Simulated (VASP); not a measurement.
Energy against volume of TlBr (CsCl type). All values below come from r2SCAN meta-GGA, VASP's PBE PAW potentials (set 64) (plane waves; VASP). Settings: 520 eV cut-off, 7×7×7 Γ-centred mesh, Gaussian smearing of 0.050 eV, potentials Tl_d Br.

| V (Å³/atom) | E (eV/atom) |
|---|---|
| 29.980 | -34.18033 |
| 30.937 | -34.18821 |
| 31.894 | -34.19075 |
| 32.851 | -34.18886 |

Q: Fit these four points and predict the energy of the run at 33.807 Å³/atom.

A: A cubic in V^(−2/3), the third-order Birch-Murnaghan form, passes through the four points with V0 = 31.93 Å³/atom and B0 = 24 GPa, and gives -34.1833 eV/atom there. The run gave -34.1832 eV/atom, +0.1 meV/atom from the fit; all five points give B0 = 25 GPa.

The compound is TlBr in the CsCl type structure. It was relaxed first.
